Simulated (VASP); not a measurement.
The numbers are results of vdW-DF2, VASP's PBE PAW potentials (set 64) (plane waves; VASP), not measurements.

VASP ran on this input.

KPOINTS:
```
k-points along high-symmetry lines
15
Line-mode
Reciprocal
  0.000000   0.000000   0.000000 ! GAMMA
  0.500000   0.000000   0.500000 ! X

  0.500000   0.000000   0.500000 ! X
  0.625000   0.250000   0.625000 ! U

  0.375000   0.375000   0.750000 ! K
  0.000000   0.000000   0.000000 ! GAMMA

  0.000000   0.000000   0.000000 ! GAMMA
  0.500000   0.500000   0.500000 ! L

  0.500000   0.500000   0.500000 ! L
  0.500000   0.250000   0.750000 ! W

  0.500000   0.250000   0.750000 ! W
  0.500000   0.000000   0.500000 ! X
```

POSCAR:
```
Cu
1
    0.0000000000     1.8749700983     1.8749700983
    1.8749700983    -0.0000000000     1.8749700983
    1.8749700983     1.8749700983     0.0000000000
Cu
1
Direct
  0.0000000000   0.0000000000   1.0000000000
```

INCAR:
```
ISMEAR=0
LORBIT=11   # lm-projected
ZAB_VDW=-1.8867
LWAVE=F
LREAL=F   # projection in real space or not
EDIFF=1E-7
NELM=100
ALGO=Normal
SYSTEM=Cu
GGA=ML
AGGAC=0.0
PREC=Accurate
SIGMA=0.05   # width (eV)
LUSE_VDW=T
LMAXMIX=4   # l cut-off of mixed one-centre charges
ENCUT=520   # plane-wave cut-off (eV)
LCHARG=F
LASPH=T   # aspherical one-centre terms
ICHARG=11   # fixed density
```

POTCAR, in this order: Cu (PBE.64 set). Program: vasp_std. Read from the step before: CHGCAR.

Output

File OUTCAR:
```
 ion  position               nearest neighbor table
   1  0.000  0.000  0.000-
  LATTYP: Found a face centered cubic cell.
 ALAT       =     3.7499401966
 Subroutine PRICEL returns:
 Original cell was already a primitive cell.
 Subroutine GETGRP returns: Found 48 space group operations
The static configuration has the point symmetry O_h .
The dynamic configuration has the point symmetry O_h .
 Subroutine INISYM returns: Found 48 space group operations
   k-points           NKPTS =     90   k-points in BZ     NKDIM =     90   number of bands    NBANDS=      9
   number of dos      NEDOS =    301   number of ions     NIONS =      1
   total plane-waves  NPLWV =   8000
   dimension x,y,z NGX =    20 NGY =   20 NGZ =   20
   dimension x,y,z NGXF=    40 NGYF=   40 NGZF=   40
   ions per type =               1
   PREC   = accura    normal or accurate (medium, high low for compatibility)
   ISTART =      0    job   : 0-new  1-cont  2-samecut
   ICHARG =     11    charge: 1-file 2-atom 10-const
   ISPIN  =      1    spin polarized calculation?
   LNONCOLLINEAR =      F non collinear calculations
   LSORBIT =      F    spin-orbit coupling
   INIWAV =      1    electr: 0-lowe 1-rand  2-diag
   ENCUT  =  520.0 eV  38.22 Ry    6.18 a.u.   4.93  4.93  4.93*2*pi/ulx,y,z
   NELM   =    100;   NELMIN=  2; NELMDL= -5     # of ELM steps
...
```

File OSZICAR:
```
       N       E                     dE             d eps       ncg     rms          rms(c)
DAV:   1     0.426442264932E+02    0.42644E+02   -0.57790E+03  1628   0.199E+03
DAV:   2    -0.362966435941E+00   -0.43007E+02   -0.39986E+02  1639   0.200E+02
DAV:   3    -0.872999094657E+00   -0.51003E+00   -0.50896E+00  1975   0.308E+01
DAV:   4    -0.877139325214E+00   -0.41402E-02   -0.41398E-02  2031   0.254E+00
DAV:   5    -0.877194532872E+00   -0.55208E-04   -0.55208E-04  1974   0.212E-01
DAV:   6    -0.877195864648E+00   -0.13318E-05   -0.13314E-05  1948   0.327E-02
DAV:   7    -0.877195900847E+00   -0.36199E-07   -0.35311E-07  1848   0.402E-03
   1 F= -.87719590E+00 E0= -.87688440E+00  d E =-.623011E-03
```

**OUTCAR**
```
 val. band max:        7.5464168023   @ k =   0.5000   0.4107   0.5893

 cond. band min:       7.5543061031   @ k =   0.2946   0.2946   0.5893



 k-point     1 :       0.0000    0.0000    0.0000
  band No.  band energies     occupation
      1      -2.0590      2.00000
      2       3.5802      2.00000
      3       3.5802      2.00000
      4       3.5802      2.00000
      5       4.2558      2.00000
      6       4.2558      2.00000
      7      28.5773      0.00000
      8      29.7561      0.00000
      9      29.7562      0.00000

 k-point     2 :       0.0357    0.0000    0.0357
  band No.  band energies     occupation
      1      -2.0015      2.00000
      2       3.5653      2.00000
      3       3.5928      2.00000
      4       3.5928      2.00000
      5       4.2421      2.00000
      6       4.2615      2.00000
      7      28.3107      0.00000
      8      29.1469      0.00000
      9      29.1585      0.00000

 k-point     3 :       0.0714    0.0000    0.0714
  band No.  band energies     occupation
      1      -1.8298      2.00000
      2       3.5212      2.00000
      3       3.6302      2.00000
      4       3.6302      2.00000
      5       4.2021      2.00000
      6       4.2785      2.00000
      7      27.7069      0.00000
      8      27.9907      0.00000
      9      27.9924      0.00000

 k-point     4 :       0.1071    0.0000    0.1071
  band No.  band energies     occupation
      1      -1.5464      2.00000
      2       3.4505      2.00000
      3       3.6917      2.00000
      4       3.6917      2.00000
      5       4.1395      2.00000
      6       4.3058      2.00000
      7      26.7513      0.00000
      8      26.7513      0.00000
      9      27.0130      0.00000

 k-point     5 :       0.1429    0.0000    0.1429
  band No.  band energies     occupation
      1      -1.1562      2.00000
      2       3.3572      2.00000
      3       3.7761      2.00000
      4       3.7761      2.00000
...
```

The density is held fixed in this step, so its total energy and stress have no physical meaning. The occupations and the printed band edges come from filling the k-points of the path alone, so they don't give the true Fermi level, and the small difference between the edges is no band gap: copper is a metal.

The compound is Cu in the fcc structure. It was relaxed first, which changed the volume by +12 %.
